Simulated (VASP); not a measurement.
# MnPt with LDA: from relaxation to properties, part 5 of 7

What structure does MnPt take at this level, and what are its properties? The start is a cell from a database of measured crystal structures.

VASP 6.6.1, plane waves and PAW; the level of theory is named at each step.

Still holding for the runs below: The magnetic order is the lowest of the few collinear ones that converged above; longer or canted patterns were not tried. The cell is doubled for it, so bands and modes from the zone boundary of the chemical cell fold onto Γ and the labels are those of the larger cell.

So far. Step 9 (Single point with fields (LDA)): In this run the pressure is 0.00 GPa, small enough to go on. Step 10 (Band structure (LDA)): There is no gap at this level. The relaxed cell has a = 2.706, c = 3.665 Å (conventional setting).

## (11) Total and projected DOS (LDA)

Level of this step: LDA, spin-polarised from an antiferromagnetic start; plane waves and PAW (Mn_pv, Pt) (VASP).

Here the states are counted by energy and projected on the atoms. The mesh is finer than in the run before.

The input, INCAR:

```
SYSTEM = MnPt
PREC = Accurate
ENCUT = 400
EDIFF = 1E-06
NELM = 100
ISMEAR = -5
SIGMA = 0.2
LREAL = .FALSE.
ALGO = Normal
GGA = CA
NBANDS = 39
ISPIN = 2
MAGMOM = 3.256 -3.256 0 0
LASPH = .TRUE.
LMAXMIX = 4
LORBIT = 11
LWAVE = .FALSE.
LCHARG = .FALSE.
KPAR = 4
NEDOS = 2001
```

The input, POSCAR:

```
MnPt
1.0
    5.4124341025      0.0000000000      0.0000000000
    2.7062170512      2.7062170512      0.0000000000
    0.0000000000      0.0000000000      3.6647727889
Mn Pt
2 2
Direct
    0.0000000000      0.0000000000      0.0000000000
    0.5000000000      0.0000000000      0.0000000000
    0.0000000000      0.5000000000      0.5000000000
    0.5000000000      0.5000000000      0.5000000000
```

The input, KPOINTS:

```
Automatic mesh
0
Gamma
14 14 11
0 0 0
```

The projector-augmented-wave data sets are Mn_pv and Pt (LDA family, release 64).

Command:

```
$ mpirun -np 4 vasp_std
```

The program printed:

```text
[... set-up lines as in an earlier step ...]
 entering main loop
       N       E                     dE             d eps       ncg     rms          rms(c)
DAV:   1     0.420780250013E+03    0.42078E+03   -0.20113E+04 34984   0.117E+03
DAV:   2    -0.163674135448E+02   -0.43715E+03   -0.40640E+03 34159   0.359E+02
DAV:   3    -0.394181843823E+02   -0.23051E+02   -0.22339E+02 37625   0.930E+01
DAV:   4    -0.397043354989E+02   -0.28615E+00   -0.28591E+00 37331   0.104E+01
DAV:   5    -0.397097504690E+02   -0.54150E-02   -0.54144E-02 38053   0.143E+00    0.256E+01
DAV:   6    -0.400844346436E+02   -0.37468E+00   -0.18513E+01 36671   0.470E+01    0.264E+01
DAV:   7    -0.366624865399E+02    0.34219E+01   -0.15710E+01 37255   0.468E+01    0.123E+01
DAV:   8    -0.361925109174E+02    0.46998E+00   -0.11543E+00 37415   0.972E+00    0.588E+00
DAV:   9    -0.361866618401E+02    0.58491E-02   -0.20317E-01 39093   0.401E+00    0.306E+00
DAV:  10    -0.361775806830E+02    0.90812E-02   -0.56361E-02 38867   0.215E+00    0.158E+00
DAV:  11    -0.361807473714E+02   -0.31667E-02   -0.11324E-02 37457   0.810E-01    0.502E-01
DAV:  12    -0.361810537010E+02   -0.30633E-03   -0.84856E-04 37551   0.214E-01    0.253E-01
DAV:  13    -0.361811091000E+02   -0.55399E-04   -0.26085E-04 37586   0.186E-01    0.108E-01
DAV:  14    -0.361811440685E+02   -0.34969E-04   -0.17174E-04 39219   0.113E-01    0.171E-02
DAV:  15    -0.361811436586E+02    0.40997E-06   -0.22406E-05 36300   0.340E-02    0.590E-03
DAV:  16    -0.361811432808E+02    0.37780E-06   -0.61983E-07 20607   0.814E-03
   1 F= -.36181143E+02 E0= -.36181143E+02  d E =0.000000E+00  mag=     0.0000
 -----------------------------------------------------------------------------
|                                                                             |
|           W    W    AA    RRRRR   N    N  II  N    N   GGGG   !!!           |
|           W    W   A  A   R    R  NN   N  II  NN   N  G    G  !!!           |
|           W    W  A    A  R    R  N N  N  II  N N  N  G       !!!           |
|           W WW W  AAAAAA  RRRRR   N  N N  II  N  N N  G  GGG   !            |
|           WW  WW  A    A  R   R   N   NN  II  N   NN  G    G                |
|           W    W  A    A  R    R  N    N  II  N    N   GGGG   !!!           |
|                                                                             |
|     Tetrahedron method does not include variations of the Fermi             |
|     occupations, so forces and stress will be inaccurate. We suggest        |
|     using a different smearing scheme ISMEAR = 1 or 2 for metals in         |
|     relaxations.                                                            |
|                                                                             |
 -----------------------------------------------------------------------------
```

It took 83 s on 4 MPI ranks of Intel Xeon 6975P-C (Granite Rapids), shared host; peak memory 2.2 GiB; 4.4 min of CPU time.

Parts of OUTCAR (step 11):

```text
   k-points           NKPTS =    216   k-points in BZ     NKDIM =    216   number of bands    NBANDS=     39

   NELECT =      46.0000    total number of electrons

 E-fermi :  11.1544

 spin component 1
 k-point     1 :       0.0000    0.0000    0.0000
  band No.  band energies     occupation
    ...
     17       9.4344      1.00000
     18       9.7270      1.00000
     19      10.5820      1.00000
     20      10.9394      1.00000
     21      10.9394      1.00000
     22      11.4038     -0.00497
     23      12.2792      0.00000
     24      12.3656      0.00000
     25      12.4106      0.00000
     26      12.4106      0.00000
    ...

 k-point     2 :       0.0714    0.0000    0.0000
  band No.  band energies     occupation
    ...
     18       9.7186      1.00000
     19      10.5226      1.00000
     20      10.7368      1.00000
     21      10.9391      1.00000
     22      10.9492      1.01052
     23      12.0241     -0.02675
     24      12.0637      0.00000
     25      12.3924      0.00000
     26      12.4188      0.00000
     27      12.7065      0.00000
    ...

  Total        0.0354337      0.0354337     -0.0164581     -0.0000000      0.0000000      0.0000000
  in kB        1.0576077      1.0576077     -0.4912345     -0.0000000      0.0000000      0.0000000
  external PRESSURE =       0.5413269 kB  Pullay stress =       0.0000000 kB

 POSITION                                       TOTAL-FORCE (eV/Angst)
 -----------------------------------------------------------------------------------
      0.00000      0.00000      0.00000         0.000000      0.000000     -0.000000
      2.70622      0.00000      0.00000         0.000000      0.000000      0.000000
      1.35311      1.35311      1.83239        -0.000000     -0.000000     -0.000000
      4.05933      1.35311      1.83239        -0.000000      0.000000     -0.000000
 -----------------------------------------------------------------------------------
    total drift:                                0.000000      0.000000     -0.000000

  FREE ENERGIE OF THE ION-ELECTRON SYSTEM (eV)
  ---------------------------------------------------
  free  energy   TOTEN  =       -36.1811432808 eV

  energy  without entropy=      -36.1811432808  energy(sigma->0) =      -36.18114328

 magnetization (x)
# of ion       s       p       d       tot
------------------------------------------
    1        0.022   0.045   3.187   3.254
    2       -0.022  -0.045  -3.187  -3.254
    3        0.000   0.000   0.000   0.000
    4        0.000   0.000   0.000   0.000
--------------------------------------------------
tot          0.000   0.000   0.000   0.000

[... 6 parts as in an earlier step ...]

[... 10 further parts left out ...]
```

With tetrahedra the forces and stress of a metal are not exact derivatives of the energy.

This step gave:

```yaml
irreducible_k_points: 216
fermi_energy: 11.15 eV
pressure: 0.05413 GPa
dos_at_the_fermi_level: 0.6644 states/eV/cell
```

The density of states has structure finer than the step of the table below, so its rows give means over 0.5 eV, whole bins alone (the curve runs from -12.0 to 1.03 eV). Peaks (eV: height): total -3.27: 7.20, -2.22: 8.85, 0.43: 11.2, 0.88: 9.79; Mn d -2.06: 5.20, 0.43: 8.29, 0.88: 6.95; Pt d -5.62: 4.39, -5.09: 3.18, -4.33: 3.42, -3.27: 3.91; Pt p -2.90: 0.371, -2.06: 0.281, -1.54: 0.512, 0.35: 0.314; Mn p -5.62: 0.200, -4.48: 0.152, -1.54: 0.178, 0.35: 0.149.

States under -12.0 eV and over 1.0 eV are left out; both spin channels agree and are summed. Density of states against energy, zero at the Fermi level; means over each step; values in states/eV/cell:

| energy (eV) | total | Mn d | Pt d | Pt p | Mn p | Pt s | Mn s |
| --- | --- | --- | --- | --- | --- | --- | --- |
| -10.5 | 0 | 0 | 0 | 0 | 0 | 0 | 0 |
| -10.0 | 0.0956 | 1.5e-4 | 8.5e-4 | 0.00117 | 5.6e-4 | 0.0491 | 0.0183 |
| -9.5 | 0.233 | 7.3e-4 | 0.00393 | 0.00580 | 0.00328 | 0.116 | 0.0417 |
| -9.0 | 0.348 | 0.00223 | 0.0120 | 0.0133 | 0.00824 | 0.167 | 0.0559 |
| -8.5 | 0.508 | 0.00566 | 0.0359 | 0.0232 | 0.0176 | 0.235 | 0.0666 |
| -8.0 | 0.684 | 0.0153 | 0.0787 | 0.0362 | 0.0276 | 0.293 | 0.0754 |
| -7.5 | 0.989 | 0.0494 | 0.226 | 0.0500 | 0.0362 | 0.341 | 0.0860 |
| -7.0 | 2.21 | 0.189 | 0.974 | 0.0715 | 0.0536 | 0.431 | 0.142 |
| -6.5 | 4.19 | 0.369 | 2.45 | 0.134 | 0.0786 | 0.310 | 0.255 |
| -6.0 | 5.63 | 0.769 | 3.37 | 0.192 | 0.104 | 0.207 | 0.253 |
| -5.5 | 5.53 | 0.847 | 3.51 | 0.170 | 0.152 | 0.170 | 0.0532 |
| -5.0 | 4.31 | 0.701 | 2.73 | 0.174 | 0.115 | 0.0825 | 0.0215 |
| -4.5 | 4.69 | 0.804 | 2.91 | 0.217 | 0.131 | 0.103 | 0.0298 |
| -4.0 | 4.88 | 1.17 | 2.80 | 0.210 | 0.116 | 0.0944 | 0.0212 |
| -3.5 | 5.25 | 1.54 | 2.86 | 0.228 | 0.0852 | 0.0836 | 0.0283 |
| -3.0 | 5.65 | 2.00 | 2.63 | 0.308 | 0.0911 | 0.0919 | 0.0489 |
| -2.5 | 6.40 | 3.45 | 2.07 | 0.235 | 0.0765 | 0.0542 | 0.0322 |
| -2.0 | 6.53 | 3.61 | 2.09 | 0.238 | 0.0877 | 0.0366 | 0.0305 |
| -1.5 | 4.84 | 2.30 | 1.49 | 0.384 | 0.132 | 0.0425 | 0.0640 |
| -1.0 | 2.38 | 1.06 | 0.960 | 0.133 | 0.0482 | 0.0164 | 0.0202 |
| -0.5 | 2.32 | 1.10 | 1.05 | 0.0568 | 0.0205 | 0.00792 | 0.00605 |
| 0.0 | 2.17 | 1.54 | 0.329 | 0.0996 | 0.0339 | 0.0104 | 0.00492 |
| 0.5 | 8.60 | 6.31 | 1.35 | 0.206 | 0.0998 | 0.0704 | 0.0223 |

The finer mesh and the other smearing move the Fermi level by -0.01 eV from the 10×10×7 run, a small shift, which tests the Fermi level alone. Of the states within 0.3 eV of the Fermi level, the largest shares in the PAW spheres are Mn d 71 % and Pt d 15 %. The rest lies in smaller channels or between the spheres.

[end of part 5 of 7]

[Lines on the potential files, build, host, timing and source positions are cut from VASP's logs without a mark.]

[Logs are printed without paths, hosts, clocks, repeated set-up lines and the standing remarks that a program may print on its own settings, such as how far it seeks lower states.]

[Hosts, paths, dates, database ids (printed as entryN), source tags and the programs' standing remarks are cut or masked in the printed files.]

[A measured line is paired with the nearest computed mode of its activity, which favours agreement.]

[In band tables of VASP the shares of atoms and orbitals are scaled to a sum of 1 inside the atoms' spheres.]
